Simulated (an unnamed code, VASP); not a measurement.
# SnF2 (1T-SnF2 monolayer) in two plane-wave programs

Aim: how closely do two programs agree when they are given the same cell, functional and k mesh? The structure shown is the end of the unnamed-code relaxation below.

Method: plane waves, with VASP 6.6.1 beside it; RPBE with D3(BJ), in the unnamed code.

**1. Starting point**

The cell holds 3 atoms: 2 F and 1 Sn. Cell: a = 3.758 Å, b = 3.758 Å, c = 28.350 Å, α = 90.0°, β = 90.0°, γ = 120.0°. Vacuum lies along c. The height across the vacuum is the one that the program set for its solve, not the one typed.

As a file:

```cif
data_structure
_symmetry_space_group_name_H-M 'P 1'
_symmetry_Int_Tables_number 1
_cell_length_a 3.7578
_cell_length_b 3.7578
_cell_length_c 28.3499
_cell_angle_alpha 90.000
_cell_angle_beta 90.000
_cell_angle_gamma 120.000
_cell_volume 346.69
loop_
_atom_site_label
_atom_site_type_symbol
_atom_site_fract_x
_atom_site_fract_y
_atom_site_fract_z
_atom_site_occupancy
F1 F 0.66667 0.33333 0.31910 1
F2 F 0.33333 0.66667 0.39606 1
Sn3 Sn 0.00000 0.00000 0.35758 1
```

**2. The unnamed code: relaxation, RPBE with D3(BJ)**

The unnamed code runs on its default PAW (the set named soft_2) files.

This run makes the geometry at which the two programs are then compared.

File input.yaml:

```yaml
crystal:
  lattice:
    - [2.658653, 0.0, 0.0]
    - [-1.3293265, 2.3024610378, 0.0]
    - [0.0, 0.0, 20.2749637288]
  atoms:
    - { symbol: F, position: [0.6666666667, 0.3333333333, 0.4438972183] }
    - { symbol: Sn, position: [0.0, 0.0, 0.5] }
    - { symbol: F, position: [0.3333333333, 0.6666666667, 0.5561027817] }
  periodic: [true, true, false]
kpoints:
  mp_grid: { grid: [12, 12, 1] }
hamiltonian:
  xc: rpbe
  dispersion: d3bj
scf:
  occupations: { method: fermi_dirac, width: 0.05 }
  convergence: { dr2_threshold: 1.0e-09 }
relax:
  f_tol: 0.004
  max_steps: 90
  cell: {}
output:
  write_potential: true
  write_density: true
  volumetric_format: npy
```

Run with:

```console
$ dft run input.yaml --threads 2 --pin off --max-ram 3072MiB --backend cpu --events-out ev --progress --plain --runs-dir out
```

Numbers of over 12 decimals in the logs are rounded to 6 here.

What it wrote:

```text
Warning: crystal.periodic: the lattice vector that does not repeat stood 0.000° off the slab's normal, 20.275 Å along it as the deck builds it. The run solves the slab on a vector along the normal, 28.350 Å long, with every atom where it was (on the deck's vector they left 18.00 Å outside them, and the widest stretch free of ions among them is 1.14 Å). A fractional position that the run reports is one of the run's ce [...]
Warning: relax.cell: scf.convergence.dr2_threshold = 1e-9 eV is looser than the 1.99104382658e-10 eV advised for a relaxation that steers and ends on the stress (1e-10 eV for each atom of the cell: 3, times the square of relax.cell.stress_2d_tol = 0.05 N/m over 12.3 Å (the atoms' height at the walk's start and 5 Å past either face), 4.073e-2 GPa, over a crystal's default 0.05). What an SCF threshold leaves in a stress goes as its square root, and in the free energy as the threshold itself, and one threshold admits the most on a small cell: [figures from the program's tests cut] Set scf.convergence.dr2_threshold to 1.99104382658e-10 eV or tighter. [rest of the remark cut]
crystal.periodic: the lattice vector that does not repeat stood 0.000° off the slab's normal, 20.275 Å along it as the deck builds it. The run solves the slab on a vector along the normal, 28.350 Å long, with every atom where it was (on the deck's vector they left 18.00 Å outside them, and the widest stretch free of ions among them is 1.14 Å). A fractional position that the run reports is one of the run's cell, which [...]
Engine: dft, aarch64-unknown-linux-gnu
Pseudopotentials: kind: paw
Pseudopotential: F, paw, valence charge 7, recommended cutoff 420 eV (normal), F.paw
Pseudopotential: Sn, paw, valence charge 14, recommended cutoff 420 eV (normal), Sn.paw
Functional definition: RPBE
  parameter kappa = 0.804
  parameter beta = 0.066725
  exchange = rpbe_x(kappa = kappa, mu = beta*pi^2/3)
  correlation = pbe_c(beta = beta)
Crystal: 3 atoms, lattice volume = 173.543 Å³
Basis set: ecut = 420 eV, 3461 PW (Γ), exchange–correlation on 36×36×384 points (8 copies of the dense FFT grid, shifted against one another)
Bands: 18, of which v1, the nominal top of the filled ones, is band 14 counted from 1 (13 counted from 0)
Symmetry: 12 space group operations
Space group: P-3m1 (ITA 164), of the structure as read, at distance tolerance 5.6e-5 Å
k-points: 19 of 144
Non-local potential: F, projectors of the file, l = 0: 2, l = 1: 2, l = 2: 1
[...]
preconditioner: auto → none  [insulator: Δε(μ)=2.434 eV  Ē_g=18.051 eV  σ=0.050 eV  W_gap=1.00  n_scr=16 (ndim 8)  ℏωp=10.6 eV  f_vac=0.825  D(μ)=0.00/eV (n_scr^D=0)  ε∞_Penn≈1.3]
SCF iter   2: F=—  HF=-7655.575070 eV  |F-HF|=—  |Δ(HF+E_count)|=   2.71e-3  Δρ=6.50e-4  dr2=7.97e-4  ethr=2.99e-5  ⟨swp⟩=2.2  Hψ=535  notcnv=0
SCF iter   3: F=—  HF=-7655.575051 eV  |F-HF|=—  |Δ(HF+E_count)|=   1.90e-5  Δρ=4.03e-4  dr2=3.94e-4  ethr=2.85e-6  ⟨swp⟩=2.9  Hψ=703  notcnv=0
SCF iter   4: F=—  HF=-7655.574981 eV  |F-HF|=—  |Δ(HF+E_count)|=   6.98e-5  Δρ=1.18e-4  dr2=1.89e-5  ethr=1.41e-6  ⟨swp⟩=2.2  Hψ=483  notcnv=0
SCF iter   5: F=—  HF=-7655.575055 eV  |F-HF|=—  |Δ(HF+E_count)|=   7.31e-5  Δρ=1.23e-5  dr2=3.44e-7  ethr=6.73e-8  ⟨swp⟩=3.1  Hψ=666  notcnv=0
SCF iter   6: F=—  HF=-7655.575111 eV  |F-HF|=—  |Δ(HF+E_count)|=   5.68e-5  Δρ=3.06e-6  dr2=1.17e-8  ethr=1.23e-9  ⟨swp⟩=3.4  Hψ=738  notcnv=0
SCF iter   7: F=—  HF=-7655.575111 eV  |F-HF|=—  |Δ(HF+E_count)|=   2.63e-8  Δρ=8.73e-7  dr2=1.93e-9  ethr=3.57e-12  ⟨swp⟩=11.4  Hψ=2623  notcnv=0
SCF iter   8: F=-7655.575111 eV  HF=-7655.575111 eV  |F-HF|=9.82e-11  |Δ(HF+E_count)|=  5.56e-10  Δρ=2.02e-7  dr2=8.19e-11  ethr=3.57e-12  ⟨swp⟩=8.4  Hψ=2028  notcnv=0
SCF 21 converged in 8 iterations: F = -7655.575111 eV  dr2 = 8.19e-11
relax step  21: F+E_penalty+E_count = -7655.57511136 eV  Δ(F+E_penalty+E_count) = +1.378e-3 eV  max|allowed force component| = 4.207e-4 eV/Å  Δτ_max = 0.0414 Å  P = -0.049 N/m  Ω = 346.692 Å³  energy of the carried Pulay correction = -9.159e-3 eV  fix = [c, alpha, beta]  reactions: c -0.000 N/m  (8 SCF iters, accepted)
Basis set: ecut = 420 eV, 6803 PW (Γ), exchange–correlation on 54×54×384 points (8 copies of the dense FFT grid, shifted against one another)
iter 1 solved again at ethr=1.99e-7 eV; its pass at ethr=3.10e-3 eV (dr2=5.57e-5 eV) is discarded
SCF iter   1: F=—  HF=-7655.584846 eV  |F-HF|=—  |Δ(HF+E_count)|=         —  Δρ=2.31e-4  dr2=2.70e-5  ethr=1.99e-7  ⟨swp⟩=4.7  Hψ=3649  notcnv=0
preconditioner: auto → none  [insulator: Δε(μ)=2.409 eV  Ē_g=18.021 eV  σ=0.050 eV  W_gap=1.00  n_scr=16 (ndim 8)  ℏωp=10.6 eV  f_vac=0.825  D(μ)=0.00/eV (n_scr^D=0)  ε∞_Penn≈1.3]
SCF iter   2: F=—  HF=-7655.585372 eV  |F-HF|=—  |Δ(HF+E_count)|=   5.26e-4  Δρ=1.02e-4  dr2=1.26e-5  ethr=9.65e-8  ⟨swp⟩=2.2  Hψ=630  notcnv=0
SCF iter   3: F=—  HF=-7655.585521 eV  |F-HF|=—  |Δ(HF+E_count)|=   1.49e-4  Δρ=6.36e-5  dr2=3.53e-6  ethr=4.49e-8  ⟨swp⟩=3.1  Hψ=580  notcnv=0
SCF iter   4: F=—  HF=-7655.585598 eV  |F-HF|=—  |Δ(HF+E_count)|=   7.72e-5  Δρ=5.63e-6  dr2=3.08e-8  ethr=1.26e-8  ⟨swp⟩=2.5  Hψ=651  notcnv=0
SCF iter   5: F=—  HF=-7655.585660 eV  |F-HF|=—  |Δ(HF+E_count)|=   6.15e-5  Δρ=6.59e-7  dr2=1.53e-9  ethr=1.10e-10  ⟨swp⟩=3.2  Hψ=758  notcnv=0
SCF iter   6: F=-7655.585660 eV  HF=-7655.585660 eV  |F-HF|=5.63e-10  |Δ(HF+E_count)|=   3.16e-8  Δρ=3.04e-7  dr2=1.09e-10  ethr=3.57e-12  ⟨swp⟩=16.1  Hψ=2821  notcnv=0
SCF 22 converged in 6 iterations: F = -7655.585660 eV  dr2 = 1.09e-10
relax step  22: F+E_penalty+E_count = -7655.58565986 eV  Δ(F+E_penalty+E_count) = -1.055e-2 eV  max|allowed force component| = 1.544e-3 eV/Å  Δτ_max = 0.0000 Å  P = +0.031 N/m  Ω = 346.692 Å³  fix = [c, alpha, beta]  reactions: c +0.000 N/m  stress off target by 3.09e-2 N/m on what of the cell is left free  SCF on the basis re-selected at this cell (its energy is not comparable with the rows above)  (6 SCF iters)
basis re-selected at this cell: Δ(F+E_penalty+E_count) = -1.055e-2 eV, ΔP = +0.080 N/m vs the last step (what re-selecting the basis moved, of the pressure what is left beyond the Pulay correction that the steps carried, after the strain that the cell walked since its last selection, with what the two solves' SCF thresholds leave and, on support functions, any second-order correction that the steps lacked; it is no measure of the basis error at this ecutwfc). The dense FFT grid was sized anew with the basis: this SCF ran on 27×27×192 points, the steps before it on 25×25×192, so part of this shift can come from that change (see relax.cell in the input reference). [rest of the remark cut]
WARN: The output density's exchange-correlation potential varies sharply where the density is thin. Do not read a vacuum level from v_tot or v_xc, or from such a field of the output density. On a cell that repeats whose density bears no net charge and no dipole along the vacuum's axis use v_es (v_loc + v_h of the components); under efield.dipole_correction with no amplitude use v_es + v_field, which holds any externa [...]
SCF converged after 6 iterations
Free energy (F): -7655.585660 eV
Harris-Foulkes:  -7655.585660 eV  (|F-HF|=5.63e-10)
Internal energy: -7655.585660 eV  (E = F + TS)
E sigma→0 (E₀):  -7655.585660 eV
Fermi energy:    -4.913711 eV
--- Per-component energies (eV) ---
  E_band       = -519.839119
  E_kinetic    = 597.367375
  E_local      = -37247.003014  (includes V_loc(G=0)·N_el)
  E_nonlocal   = 110.446890
  E_hartree    = 18397.980176
  E_xc         = -545.680287
  E_vxc        = -301.627983  (∫ρ·V_xc dr)
  E_paw        = -4541.469787  (= ΣΔE_a)
  E_vpaw       = -474.986481  (= ΣTr[D̂ρ^β])
  E_aug_tail   = 0.004125  (compensation charges beyond the density's cutoff)
  E_ewald      = 15573.967023
  E_disp       = -1.178820  (pairwise vdW)
  E_core_change = -0.019341  (= ΣΔE_core)
  E_smearing   = -0.000000  (= −TS)
  E_closure    = 0.000000  (closes the sum)
  Σ components = -7655.585660   (vs F -7655.585660, Δ=0.00e0)
--- Forces (eV/Å), atoms counted from 1 ---
  atom   1  F      0.00000000    -0.00000000     0.00154396
  atom   2  Sn     0.00000000    -0.00000000     0.00000000
  atom   3  F      0.00000000     0.00000000    -0.00154396
  max |Σ_I F_I| component: 2.59e-31 eV/Å
--- 2D stress c σ (N/m, compression-positive) ---
        0.030927      -0.000000      -0.000000
        0.000000       0.030927      -0.000000
       -0.000000      -0.000000       0.000000
  P = ½ c Tr σ = 0.0309 N/m
--- Band table (eV; the first three rows and the last of 19) ---
  k-point 0: bands = [... 10 lower, -9.7996, -9.7996, -9.3592, -8.1328, -3.7453, -0.4722 (-0.4736°), -0.1362, 0.4669]
  k-point 1: bands = [... 10 lower, -9.7673, -9.7174, -9.3385, -7.9917, -3.6127, -0.4429 (-0.4437°), -0.0400, 0.2803]
  k-point 2: bands = [... 10 lower, -9.7753, -9.6462, -9.3124, -7.6406, -3.2566, -0.6800 (-0.6800°), 0.1093, 0.2461]
  k-point 18: bands = [... 10 lower, -10.2254, -9.3570, -9.3570, -6.1542, -1.2222, -1.2222, -1.2009, 3.2218]
  ° read free of the cell's end (the report's vacuum.weakly_bound_levels)
--- Relaxed structure (18 steps of the walk, 18 accepted, 4 SCFs on fresh bases) ---
  F+E_penalty+E_count = -7655.58565986 eV   max|allowed force component| = 1.544e-3 eV/Å   (the final SCF, on the basis selected at the relaxed cell)
  cell:  # Å, volume = 346.6919 Å³
    - [3.757773, 0, 0]
    - [-1.878887, 3.254327, 0]
    - [0, 0, 28.349927]
  atoms:
    - { symbol: F, position: [0.666667, 0.333333, 0.319103] }
    - { symbol: Sn, position: [0, 0, 0.357584] }
    - { symbol: F, position: [0.333333, 0.666667, 0.396065] }
```

Run time: 4.2 min. Hardware: 2 threads of Arm Neoverse N1, shared host.

Reading the cycles: dr2 is the Hartree energy of the density residual (eV), the measure of convergence; HF is the Harris–Foulkes estimate of the energy, which meets the free energy F at convergence.

[end of part 1 of 2]

[Lines on the potential files, build, host, timing and source positions are cut from VASP's logs without a mark.]

[Logs are printed without paths, hosts, clocks, repeated set-up lines and the standing remarks that a program may print on its own settings, such as how far it seeks lower states.]

[Hosts, paths, dates, database ids (printed as entryN), source tags and the programs' standing remarks are cut or masked in the printed files.]

[VASP runs that did not converge can be left out without a line of their own.]
